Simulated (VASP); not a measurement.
Data:

```
CELL_PARAMETERS angstrom
      4.66521     0.00000     0.00000
      0.00000     4.66521     0.00000
      0.00000     0.00000     4.66521
ATOMIC_POSITIONS crystal
  Cs 0.99723 0.00291 0.00239
  I  0.50277 0.49710 0.49761
```

Method: PBE GGA, VASP's PBE PAW potentials (set 64) (plane waves; VASP 6.6.1). Numerical set-up: 300 eV cut-off, 5×5×5 Γ-centred mesh, Gaussian smearing of 0.010 eV, potentials Cs_sv I.

Question: What does the run give for the energy per atom (σ→0)?

Answer: 
| Quantity | Value |
|---|---|
| energy per atom (σ→0) | -2.721 eV/atom |

Only differences to runs with the same potentials and settings are physical.

The structure comes from a computed database's CsI entry; how it stands against other phases isn't given here. The cell was not relaxed at this level, atoms are displaced from their ideal sites.
